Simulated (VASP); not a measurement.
Level of theory: optB88-vdW, VASP's PBE PAW potentials (set 64) (plane waves; VASP 6.6.1).

VASP input:

POSCAR:
```
Mg2Si
1
    0.0000000000     3.1704566907     3.1704566907
    3.1704566907     0.0000000000     3.1704566907
    3.1704566907     3.1704566907    -0.0000000000
Mg Si
2 1
Direct
  0.2500000000   0.2500000000   0.2500000000
  0.7500000000   0.7500000000   0.7500000000
  0.0000000000   0.0000000000   0.0000000000
```

INCAR:
```
SYSTEM = Mg2Si
PREC = Accurate
ENCUT = 520
EDIFF = 1E-7
NELM = 100
ALGO = Normal
LREAL = .FALSE.
LASPH = .TRUE.
ISMEAR = -5
GGA = BO
PARAM1 = 0.1833333333
PARAM2 = 0.22
LUSE_VDW = .TRUE.
AGGAC = 0.0
LWAVE = .FALSE.
LCHARG = .TRUE.
LORBIT = 11
NEDOS = 601
ISIF = 2
LEFG = .TRUE.
```

**KPOINTS**
```
kpoints
0
Gamma
  7 7 7
```

POTCAR, in this order: Mg Si (PBE.64 set). Program: vasp_std.

Task: What will the output report for the number of irreducible k-points (NKPTS), largest plane-wave count, number of space-group operations, FFT grid (NGX, NGY, NGZ)?

Result: 
```
Property                                      Result
--------------------------------------  ------------
number of irreducible k-points (NKPTS)            20
largest plane-wave count                        1759
number of space-group operations                  48
FFT grid (NGX, NGY, NGZ)                36 × 36 × 36
```

The compound is Mg2Si in the antifluorite structure. It was relaxed first.
